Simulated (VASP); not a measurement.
Computed with PBE GGA, VASP's PBE PAW potentials (set 64) (plane waves; VASP 6.6.1).

The input files of a VASP run:

### KPOINTS
```
Automatic mesh
0
gamma
 7 7 1
0 0 0
```

**INCAR**
```
IBRION=2   # conjugate gradients
MAGMOM=3.0 3.0 3.0 3.0 3.0 0.7 0.7 0.7 0.7 0.7 0.7 0.7 0.7 0.7 0.7 0.7 0.7 0.7 0.7 0.7
LASPH=T
SIGMA=0.1
ISPIN=2
NELM=100   # most electronic steps
EDIFFG=-0.03   # ionic stop
ISIF=2   # forces and stress, cell fixed
PREC=Normal
GGA=PE
EDIFF=1E-5   # SCF stop (eV)
LMAXMIX=4   # l cut-off of mixed one-centre charges
ENCUT=400   # plane-wave cut-off (eV)
ISMEAR=1   # Methfessel-Paxton
LDIPOL=T
LWAVE=T
LORBIT=10
IDIPOL=3
LREAL=Auto   # projection in real space or not
ALGO=Normal
LCHARG=F
NSW=120   # most ionic steps
SYSTEM=Ni3Fe(111) slab
DIPOL=0.5 0.5 0.5
NELMIN=4
```

POSCAR:
```
Ni3Fe(111) slab
1
    5.0112704224     0.0000000000     0.0000000000
   -2.5056352112     4.3398873247     0.0000000000
    0.0000000000     0.0000000000    25.2017625193
Fe Ni
5 15
Direct
  0.3333330000   0.6666670000   0.3382201564
  0.6666670000   0.3333330000   0.4167517803
  0.0000000000   0.0000000000   0.5000000000
  0.3333330000   0.6666670000   0.5832482197
  0.6666670000   0.3333330000   0.6617798436
  0.8315366143   0.1684633857   0.3384677834
  0.8315366143   0.6630742286   0.3384677834
  0.3369257714   0.1684633857   0.3384677834
  0.1664953727   0.8335046273   0.4185238357
  0.1664953727   0.3329897455   0.4185238357
  0.6670102545   0.8335046273   0.4185238357
  0.5000000000   0.5000000000   0.5000000000
  0.5000000000   0.0000000000   0.5000000000
  0.0000000000   0.5000000000   0.5000000000
  0.8335046273   0.1664953727   0.5814761643
  0.8335046273   0.6670102545   0.5814761643
  0.3329897455   0.1664953727   0.5814761643
  0.1684633857   0.8315366143   0.6615322166
  0.1684633857   0.3369257714   0.6615322166
  0.6630742286   0.8315366143   0.6615322166
```

POTCAR, in this order: Fe Ni (PBE.64 set). Program: vasp_std.

Output of the run:

**OUTCAR**
```
 ion  position               nearest neighbor table
   1  0.333  0.667  0.338-   9 2.49  10 2.49  11 2.49   6 2.51   8 2.51   8 2.51   6 2.51   7 2.51
                             7 2.51
   2  0.667  0.333  0.417-   6 2.44   7 2.44   8 2.44  11 2.51   9 2.51   9 2.51  11 2.51  10 2.51
                            10 2.51  13 2.55  14 2.55  12 2.55
   3  0.000  0.000  0.500-  12 2.51  14 2.51  14 2.51  12 2.51  13 2.51  13 2.51  16 2.51  10 2.51
                            17 2.51  11 2.51  15 2.51   9 2.51
   4  0.333  0.667  0.583-  18 2.44  19 2.44  20 2.44  17 2.51  15 2.51  15 2.51  17 2.51  16 2.51
                            16 2.51  13 2.55  14 2.55  12 2.55
   5  0.667  0.333  0.662-  15 2.49  16 2.49  17 2.49  18 2.51  20 2.51  20 2.51  18 2.51  19 2.51
                            19 2.51
   6  0.832  0.168  0.338-   2 2.44   7 2.48   8 2.48  11 2.49  10 2.49   1 2.51   1 2.51   7 2.53
                             8 2.53
   7  0.832  0.663  0.338-   2 2.44   6 2.48   8 2.48  11 2.49   9 2.49   1 2.51   1 2.51   8 2.53
                             6 2.53
   8  0.337  0.168  0.338-   2 2.44   7 2.48   6 2.48  10 2.49   9 2.49   1 2.51   1 2.51   7 2.53
                             6 2.53
   9  0.166  0.834  0.419-   8 2.49   7 2.49   1 2.49  10 2.50  11 2.50   2 2.51   2 2.51  10 2.51
                            11 2.51   3 2.51  14 2.51  13 2.51
  10  0.166  0.333  0.419-   8 2.49   6 2.49   1 2.49   9 2.50  11 2.50   2 2.51   2 2.51  11 2.51
                             9 2.51   3 2.51  12 2.51  14 2.51
  11  0.667  0.834  0.419-   7 2.49   6 2.49   1 2.49  10 2.50   9 2.50   2 2.51   2 2.51  10 2.51
                             9 2.51   3 2.51  12 2.51  13 2.51
  12  0.500  0.500  0.500-   3 2.51  13 2.51  13 2.51   3 2.51  14 2.51  14 2.51  17 2.51  11 2.51
                            10 2.51  16 2.51   4 2.55   2 2.55
  13  0.500  0.000  0.500-  12 2.51  14 2.51  12 2.51  14 2.51   3 2.51   3 2.51  15 2.51   9 2.51
                            17 2.51  11 2.51   4 2.55   2 2.55
  14  0.000  0.500  0.500-   3 2.51  13 2.51   3 2.51  13 2.51  12 2.51  12 2.51  15 2.51   9 2.51
                            16 2.51  10 2.51   4 2.55   2 2.55
  15  0.834  0.166  0.581-  20 2.49  19 2.49   5 2.49  16 2.50  17 2.50   4 2.51   4 2.51  16 2.51
                            17 2.51   3 2.51  14 2.51  13 2.51
  16  0.834  0.667  0.581-  20 2.49  18 2.49   5 2.49  15 2.50  17 2.50   4 2.51   4 2.51  15 2.51
                            17 2.51   3 2.51  12 2.51  14 2.51
  17  0.333  0.166  0.581-  19 2.49  18 2.49   5 2.49  16 2.50  15 2.50   4 2.51   4 2.51  16 2.51
                            15 2.51   3 2.51  12 2.51  13 2.51
  18  0.168  0.832  0.662-   4 2.44  19 2.48  20 2.48  17 2.49  16 2.49   5 2.51   5 2.51  19 2.53
                            20 2.53
  19  0.168  0.337  0.662-   4 2.44  18 2.48  20 2.48  17 2.49  15 2.49   5 2.51   5 2.51  18 2.53
                            20 2.53
  20  0.663  0.832  0.662-   4 2.44  19 2.48  18 2.48  16 2.49  15 2.49   5 2.51   5 2.51  19 2.53
...
```

**OSZICAR**
```
...
DAV:   9    -0.119577562582E+03   -0.58289E-04   -0.44250E-05  3700   0.116E-01    0.419E-02
DAV:  10    -0.119577670597E+03   -0.10802E-03   -0.19041E-05  2645   0.756E-02    0.235E-02
DAV:  11    -0.119577760690E+03   -0.90093E-04   -0.88997E-06  2426   0.506E-02    0.229E-02
DAV:  12    -0.119577906563E+03   -0.14587E-03   -0.55247E-06  2485   0.322E-02    0.669E-03
DAV:  13    -0.119578081469E+03   -0.17491E-03   -0.30485E-06  2498   0.747E-03    0.591E-03
DAV:  14    -0.119578359220E+03   -0.27775E-03   -0.26936E-06  2593   0.615E-03    0.565E-03
DAV:  15    -0.119578553224E+03   -0.19400E-03   -0.14020E-06  2495   0.355E-03    0.451E-03
DAV:  16    -0.119578807062E+03   -0.25384E-03   -0.20936E-06  2610   0.431E-03    0.356E-03
DAV:  17    -0.119579122745E+03   -0.31568E-03   -0.39232E-06  2697   0.340E-03    0.279E-03
DAV:  18    -0.119579371631E+03   -0.24889E-03   -0.41325E-06  2674   0.369E-03    0.290E-03
DAV:  19    -0.119579426452E+03   -0.54821E-04   -0.50227E-07  2453   0.230E-03    0.227E-03
DAV:  20    -0.119579477048E+03   -0.50596E-04   -0.67581E-07  2475   0.261E-03    0.135E-03
DAV:  21    -0.119579503754E+03   -0.26706E-04   -0.82427E-07  2497   0.262E-03    0.959E-04
DAV:  22    -0.119579498943E+03    0.48110E-05   -0.11775E-07  2319   0.182E-03
   4 F= -.11957950E+03 E0= -.11957825E+03  d E =-.367140E-02  mag=    24.6206
       N       E                     dE             d eps       ncg     rms          rms(c)
DAV:   1    -0.119556837366E+03    0.22666E-01   -0.65892E+00  4071   0.689E+00    0.133E+00
DAV:   2    -0.119607437866E+03   -0.50600E-01   -0.12898E-01  5930   0.471E+00    0.253E+00
DAV:   3    -0.119613801879E+03   -0.63640E-02   -0.20570E-01  4672   0.789E+00    0.272E+00
DAV:   4    -0.119585896397E+03    0.27905E-01   -0.77746E-02  4732   0.472E+00    0.123E+00
DAV:   5    -0.119580502172E+03    0.53942E-02   -0.12045E-02  4978   0.186E+00    0.248E-01
DAV:   6    -0.119580610760E+03   -0.10859E-03   -0.41704E-03  5483   0.616E-01    0.295E-01
DAV:   7    -0.119579823641E+03    0.78712E-03   -0.12838E-03  4271   0.493E-01    0.127E-01
DAV:   8    -0.119579484916E+03    0.33872E-03   -0.45111E-04  5897   0.251E-01    0.126E-01
DAV:   9    -0.119579423453E+03    0.61463E-04   -0.25301E-04  4587   0.282E-01    0.107E-01
DAV:  10    -0.119579447593E+03   -0.24139E-04   -0.12811E-04  4600   0.198E-01    0.595E-02
DAV:  11    -0.119579539934E+03   -0.92341E-04   -0.68137E-05  4291   0.144E-01    0.656E-02
DAV:  12    -0.119579614940E+03   -0.75006E-04   -0.25962E-05  2851   0.955E-02    0.112E-02
DAV:  13    -0.119579799555E+03   -0.18462E-03   -0.92927E-06  2708   0.177E-02    0.108E-02
DAV:  14    -0.119580013766E+03   -0.21421E-03   -0.46304E-06  2498   0.148E-02    0.884E-03
DAV:  15    -0.119580152331E+03   -0.13856E-03   -0.16016E-06  2401   0.783E-03    0.650E-03
DAV:  16    -0.119580430914E+03   -0.27858E-03   -0.22336E-06  2578   0.645E-03    0.518E-03
DAV:  17    -0.119580708006E+03   -0.27709E-03   -0.23972E-06  2592   0.639E-03    0.408E-03
DAV:  18    -0.119581046072E+03   -0.33807E-03   -0.31207E-06  2634   0.386E-03    0.345E-03
DAV:  19    -0.119581292828E+03   -0.24676E-03   -0.15156E-06  2560   0.383E-03    0.259E-03
DAV:  20    -0.119581588990E+03   -0.29616E-03   -0.38271E-06  2682   0.465E-03    0.277E-03
DAV:  21    -0.119581688679E+03   -0.99688E-04   -0.93647E-07  2488   0.395E-03    0.170E-03
DAV:  22    -0.119581741070E+03   -0.52392E-04   -0.68651E-07  2427   0.263E-03    0.126E-03
DAV:  23    -0.119581756670E+03   -0.15599E-04   -0.20105E-07  2359   0.190E-03    0.772E-04
DAV:  24    -0.119581764493E+03   -0.78236E-05   -0.71541E-08  2288   0.134E-03
   5 F= -.11958176E+03 E0= -.11958075E+03  d E =-.593695E-02  mag=    24.6044
       N       E                     dE             d eps       ncg     rms          rms(c)
DAV:   1    -0.119580810688E+03    0.94598E-03   -0.27558E-01  4127   0.141E+00    0.268E-01
DAV:   2    -0.119582607562E+03   -0.17969E-02   -0.45013E-03  6154   0.856E-01    0.470E-01
DAV:   3    -0.119583298812E+03   -0.69125E-03   -0.80660E-03  4674   0.157E+00    0.576E-01
DAV:   4    -0.119581927578E+03    0.13712E-02   -0.34762E-03  4638   0.985E-01    0.222E-01
DAV:   5    -0.119581738338E+03    0.18924E-03   -0.40235E-04  5071   0.346E-01    0.399E-02
DAV:   6    -0.119581714502E+03    0.23836E-04   -0.14363E-04  5209   0.122E-01    0.605E-02
DAV:   7    -0.119581641742E+03    0.72760E-04   -0.50699E-05  3979   0.104E-01    0.216E-02
DAV:   8    -0.119581604224E+03    0.37519E-04   -0.15407E-05  2796   0.584E-02    0.370E-02
DAV:   9    -0.119581596198E+03    0.80254E-05   -0.15425E-05  2352   0.636E-02
   6 F= -.11958160E+03 E0= -.11958054E+03  d E =-.576865E-02  mag=    24.6048
       N       E                     dE             d eps       ncg     rms          rms(c)
DAV:   1    -0.119580315320E+03    0.12889E-02   -0.89551E-01  4085   0.255E+00    0.385E-01
DAV:   2    -0.119587015724E+03   -0.67004E-02   -0.18010E-02  5827   0.183E+00    0.108E+00
DAV:   3    -0.119583764485E+03    0.32512E-02   -0.19570E-02  4610   0.240E+00    0.594E-01
DAV:   4    -0.119582999935E+03    0.76455E-03   -0.53868E-03  4692   0.119E+00    0.336E-01
DAV:   5    -0.119582556076E+03    0.44386E-03   -0.13055E-03  5280   0.542E-01    0.723E-02
DAV:   6    -0.119582604410E+03   -0.48334E-04   -0.33939E-04  5249   0.209E-01    0.101E-01
DAV:   7    -0.119582515863E+03    0.88547E-04   -0.13061E-04  4417   0.170E-01    0.462E-02
DAV:   8    -0.119582432471E+03    0.83392E-04   -0.68442E-05  4452   0.111E-01    0.577E-02
DAV:   9    -0.119582406001E+03    0.26471E-04   -0.27912E-05  3346   0.966E-02    0.406E-02
DAV:  10    -0.119582396085E+03    0.99157E-05   -0.14662E-05  2458   0.672E-02
   7 F= -.11958240E+03 E0= -.11958133E+03  d E =-.799887E-03  mag=    24.6073
       N       E                     dE             d eps       ncg     rms          rms(c)
DAV:   1    -0.119582380970E+03    0.25031E-04   -0.60688E-03  4162   0.214E-01    0.371E-02
DAV:   2    -0.119582478379E+03   -0.97410E-04   -0.22595E-04  5240   0.240E-01    0.137E-01
DAV:   3    -0.119582392459E+03    0.85920E-04   -0.21352E-04  4406   0.258E-01    0.422E-02
DAV:   4    -0.119582399121E+03   -0.66619E-05   -0.55658E-05  3227   0.122E-01
   8 F= -.11958240E+03 E0= -.11958133E+03  d E =-.802923E-03  mag=    24.6077
       N       E                     dE             d eps       ncg     rms          rms(c)
DAV:   1    -0.119582383916E+03    0.85429E-05   -0.17813E-03  4107   0.138E-01    0.192E-02
DAV:   2    -0.119582413567E+03   -0.29651E-04   -0.53616E-05  3813   0.107E-01    0.621E-02
DAV:   3    -0.119582406235E+03    0.73318E-05   -0.60428E-05  2913   0.133E-01    0.285E-02
DAV:   4    -0.119582411873E+03   -0.56383E-05   -0.12077E-05  2313   0.569E-02
   9 F= -.11958241E+03 E0= -.11958135E+03  d E =-.815675E-03  mag=    24.6080
       N       E                     dE             d eps       ncg     rms          rms(c)
DAV:   1    -0.119582418805E+03   -0.12570E-04   -0.43497E-04  4160   0.640E-02    0.932E-03
DAV:   2    -0.119582440831E+03   -0.22025E-04   -0.68342E-06  2304   0.402E-02    0.249E-02
DAV:   3    -0.119582441786E+03   -0.95560E-06   -0.11270E-05  2214   0.564E-02    0.147E-02
DAV:   4    -0.119582451427E+03   -0.96406E-05   -0.38300E-06  2233   0.303E-02
  10 F= -.11958245E+03 E0= -.11958139E+03  d E =-.855229E-03  mag=    24.6082
       N       E                     dE             d eps       ncg     rms          rms(c)
DAV:   1    -0.119581676704E+03    0.76508E-03   -0.28202E-01  4064   0.144E+00    0.291E-01
DAV:   2    -0.119584478288E+03   -0.28016E-02   -0.65207E-03  5797   0.114E+00    0.640E-01
DAV:   3    -0.119584127034E+03    0.35125E-03   -0.10657E-02  4698   0.177E+00    0.571E-01
DAV:   4    -0.119582863296E+03    0.12637E-02   -0.28641E-03  4593   0.903E-01    0.161E-01
DAV:   5    -0.119582796954E+03    0.66341E-04   -0.37266E-04  6025   0.240E-01    0.372E-02
DAV:   6    -0.119582789261E+03    0.76931E-05   -0.92879E-05  4257   0.897E-02
  11 F= -.11958279E+03 E0= -.11958172E+03  d E =-.337834E-03  mag=    24.6083
```

**OUTCAR**
```
------------------------ aborting loop because EDIFF is reached ----------------------------------------
  FORCE on cell =-STRESS in cart. coord.  units (eV):
  Direction    XX          YY          ZZ          XY          YZ          ZX
  --------------------------------------------------------------------------------------
  Total       -5.8630744     -5.8630740     -0.2908364      0.0000000     -0.0000000      0.0000000
  in kB      -17.1387358    -17.1387344     -0.8501629      0.0000000     -0.0000000      0.0000000
  external PRESSURE =     -11.7092110 kB  Pullay stress =       0.0000000 kB
  volume of cell :      548.10
      direct lattice vectors                 reciprocal lattice vectors
     5.011270422  0.000000000  0.000000000     0.199550197  0.115210364  0.000000000
    -2.505635211  4.339887325  0.000000000     0.000000000  0.230420729  0.000000000
     0.000000000  0.000000000 25.201762519     0.000000000  0.000000000  0.039679764
 POSITION                                       TOTAL-FORCE (eV/Angst)
 -----------------------------------------------------------------------------------
     -0.00000      2.89326      8.56051        -0.000000      0.000000     -0.009652
      2.50564      1.44663     10.51361        -0.000000      0.000000      0.015415
      0.00000      0.00000     12.60088        -0.000000      0.000000      0.000000
     -0.00000      2.89326     14.68815        -0.000000      0.000000     -0.015415
      2.50564      1.44663     16.64125        -0.000000      0.000000      0.009652
      3.75016      0.72810      8.54856         0.000647     -0.000374      0.004933
      2.50563      2.88369      8.54856        -0.000000      0.000748      0.004933
      1.26110      0.72810      8.54856        -0.000647     -0.000374      0.004933
     -1.25498      3.61782     10.56998        -0.001151      0.000664     -0.002426
      0.00000      1.44412     10.56998         0.000000     -0.001328     -0.002426
      1.25499      3.61782     10.56998         0.001151      0.000664     -0.002426
      1.25282      2.16994     12.60088        -0.000000      0.000000      0.000000
      2.50564      0.00000     12.60088        -0.000000      0.000000      0.000000
     -1.25282      2.16994     12.60088        -0.000000      0.000000      0.000000
      3.76062      0.72206     14.63178         0.001151     -0.000664      0.002426
      2.50563      2.89577     14.63178        -0.000000      0.001328      0.002426
      1.25065      0.72206     14.63178        -0.001151     -0.000664      0.002426
     -1.24453      3.61179     16.65321        -0.000647      0.000374     -0.004933
      0.00000      1.45619     16.65321        -0.000000     -0.000748     -0.004933
      1.24453      3.61179     16.65321         0.000647      0.000374     -0.004933
 -----------------------------------------------------------------------------------
    total drift:                                0.000000      0.000000      0.000000
  FREE ENERGIE OF THE ION-ELECTRON SYSTEM (eV)
  ---------------------------------------------------
  free  energy   TOTEN  =      -119.5827892610 eV

  energy  without entropy=     -119.5795906491  energy(sigma->0) =     -119.58172306

 total charge

# of ion       s       p       d       tot
------------------------------------------
    1        0.472   0.399   6.089   6.961
    2        0.474   0.508   6.127   7.109
    3        0.481   0.508   6.119   7.108
    4        0.474   0.508   6.127   7.109
    5        0.472   0.399   6.089   6.961
    6        0.502   0.401   8.311   9.214
    7        0.502   0.401   8.311   9.214
    8        0.502   0.401   8.311   9.214
    9        0.506   0.517   8.324   9.346
   10        0.506   0.517   8.324   9.346
   11        0.506   0.517   8.324   9.346
   12        0.506   0.509   8.312   9.327
   13        0.506   0.509   8.312   9.327
   14        0.506   0.509   8.312   9.327
   15        0.506   0.517   8.324   9.346
   16        0.506   0.517   8.324   9.346
   17        0.506   0.517   8.324   9.346
   18        0.502   0.401   8.311   9.214
   19        0.502   0.401   8.311   9.214
   20        0.502   0.401   8.311   9.214
--------------------------------------------------
tot          9.940   9.357 155.295 174.592

 magnetization (x)

# of ion       s       p       d       tot
------------------------------------------
    1        0.017  -0.003   2.963   2.977
    2        0.011  -0.001   2.896   2.906
    3        0.013   0.000   2.890   2.904
    4        0.011  -0.001   2.896   2.906
    5        0.017  -0.003   2.963   2.977
    6       -0.015  -0.040   0.714   0.660
    7       -0.015  -0.040   0.714   0.660
    8       -0.015  -0.040   0.714   0.660
    9       -0.017  -0.046   0.750   0.687
   10       -0.017  -0.046   0.750   0.687
   11       -0.017  -0.046   0.750   0.687
   12       -0.014  -0.041   0.732   0.678
   13       -0.014  -0.041   0.732   0.678
   14       -0.014  -0.041   0.732   0.678
   15       -0.017  -0.046   0.750   0.687
   16       -0.017  -0.046   0.750   0.687
   17       -0.017  -0.046   0.750   0.687
   18       -0.015  -0.040   0.714   0.660
   19       -0.015  -0.040   0.714   0.660
   20       -0.015  -0.040   0.714   0.660
--------------------------------------------------
tot         -0.167  -0.645  25.594  24.782

 reached required accuracy - stopping structural energy minimisation
```
(Selected blocks of OUTCAR.)

**CONTCAR**
```
Ni3Fe(111) slab
   1.00000000000000
     5.0112704224000000    0.0000000000000000    0.0000000000000000
    -2.5056352112000000    4.3398873247000003    0.0000000000000000
     0.0000000000000000    0.0000000000000000   25.2017625193000008
  Fe              Ni
     5    15
Direct
     0.3333330000000032    0.6666669999999968    0.3396790626210147
     0.6666669999999968    0.3333330000000032    0.4171775333167377
     0.0000000000000000    0.0000000000000000    0.5000000000000000
     0.3333330000000032    0.6666669999999968    0.5828224666832622
     0.6666669999999968    0.3333330000000032    0.6603209373789853
     0.8322307564737679    0.1677692435262320    0.3392046952177849
     0.8322307564737679    0.6644625129475407    0.3392046952177849
     0.3355374870524594    0.1677692435262320    0.3392046952177849
     0.1663783496667648    0.8336216503332351    0.4194144800106966
     0.1663783496667648    0.3327556994335339    0.4194144800106966
     0.6672443005664659    0.8336216503332351    0.4194144800106966
     0.5000000000000000    0.5000000000000000    0.5000000000000000
     0.5000000000000000    0.0000000000000000    0.5000000000000000
     0.0000000000000000    0.5000000000000000    0.5000000000000000
     0.8336216503332351    0.1663783496667648    0.5805855199893032
     0.8336216503332351    0.6672443005664659    0.5805855199893032
     0.3327556994335339    0.1663783496667648    0.5805855199893032
     0.1677692435262320    0.8322307564737679    0.6607953047822152
     0.1677692435262320    0.3355374870524594    0.6607953047822152
     0.6644625129475407    0.8322307564737679    0.6607953047822152
```

OUTCAR:
```
 val. band max:        0.5353242940   @ k =   0.1429   0.0000   0.0000

 cond. band min:       0.5440562431   @ k =   0.0000   0.0000   0.0000


 Fermi energy:         0.5388466035

 spin component 1

 k-point     1 :       0.0000    0.0000    0.0000
  band No.  band energies     occupation
      1      -8.2096      1.00000
      2      -7.2926      1.00000
      3      -5.9520      1.00000
      4      -4.8748      1.00000
      5      -4.6470      1.00000
      6      -4.6075      1.00000
      7      -4.6075      1.00000
      8      -4.5244      1.00000
      9      -4.5244      1.00000
     10      -4.2865      1.00000
     11      -4.2865      1.00000
     12      -4.1530      1.00000
     13      -4.0275      1.00000
     14      -4.0275      1.00000
     15      -3.9781      1.00000
     16      -3.9334      1.00000
     17      -3.9334      1.00000
     18      -3.8716      1.00000
     19      -3.7967      1.00000
     20      -3.7838      1.00000
     21      -3.7838      1.00000
     22      -3.5688      1.00000
     23      -3.5688      1.00000
     24      -3.5208      1.00000
     25      -3.4658      1.00000
     26      -3.3093      1.00000
     27      -3.1688      1.00000
     28      -3.1688      1.00000
     29      -2.7508      1.00000
     30      -2.6728      1.00000
     31      -2.6728      1.00000
     32      -2.5706      1.00000
     33      -2.5706      1.00000
     34      -2.4674      1.00000
     35      -2.3434      1.00000
     36      -2.2392      1.00000
     37      -2.1906      1.00000
     38      -2.1494      1.00000
     39      -2.1102      1.00000
     40      -2.1102      1.00000
     41      -2.0829      1.00000
     42      -2.0828      1.00000
     43      -2.0315      1.00000
     44      -2.0315      1.00000
     45      -2.0266      1.00000
     46      -2.0266      1.00000
     47      -1.9396      1.00000
     48      -1.8204      1.00000
     49      -1.8094      1.00000
...
```

The cell is a thin slab with vacuum, built from Ni3Fe (L1_2): (111) face.
